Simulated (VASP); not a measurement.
Mg$_{2}$Ge (antifluorite) is relaxed at rising pressure, each step from the one before. Symmetry mostly holds the structure type, and other phases were not tried. The mesh and the smearing change between 0 and 5 GPa, and the mesh again at 45 GPa, which can leave small steps in the series.

Input:

```yaml
crystal:
  lattice:
    - [0.00000, 3.17787, 3.17787]
    - [3.17787, 0.00000, 3.17787]
    - [3.17787, 3.17787, 0.00000]
  atoms:
    - { symbol: Mg, position: [0.25000, 0.25000, 0.25000] }
    - { symbol: Mg, position: [0.75000, 0.75000, 0.75000] }
    - { symbol: Ge, position: [0.00000, 0.00000, 0.00000] }
```

These are PBEsol GGA, VASP's PBE PAW potentials (set 64) (plane waves; VASP 6.6.1) values and carry that method's errors. Numerical set-up: 500 eV cut-off, Γ-centred meshes as listed, Gaussian smearing of 0.05 eV at 0 GPa and first-order Methfessel–Paxton smearing of 0.1 eV from 5 GPa on, potentials Mg Ge_d.

| P (GPa) | V (Å³/atom) | H − H(0) (eV/atom) | space group | k-mesh |
|---|---|---|---|---|
| 0 | 21.40 | 0.000 | Fm-3m | 6×6×6 |
| 5 | 19.78 | 0.634 | Fm-3m | 9×9×9 |
| 10 | 18.61 | 1.233 | Fm-3m | 9×9×9 |
| 20 | 17.00 | 2.341 | Fm-3m | 9×9×9 |
| 30 | 15.83 | 3.363 | Fm-3m | 9×9×9 |
| 45 | 14.58 | 4.783 | Fm-3m | 10×10×10 |

Pressures at which the relaxation failed are left out.
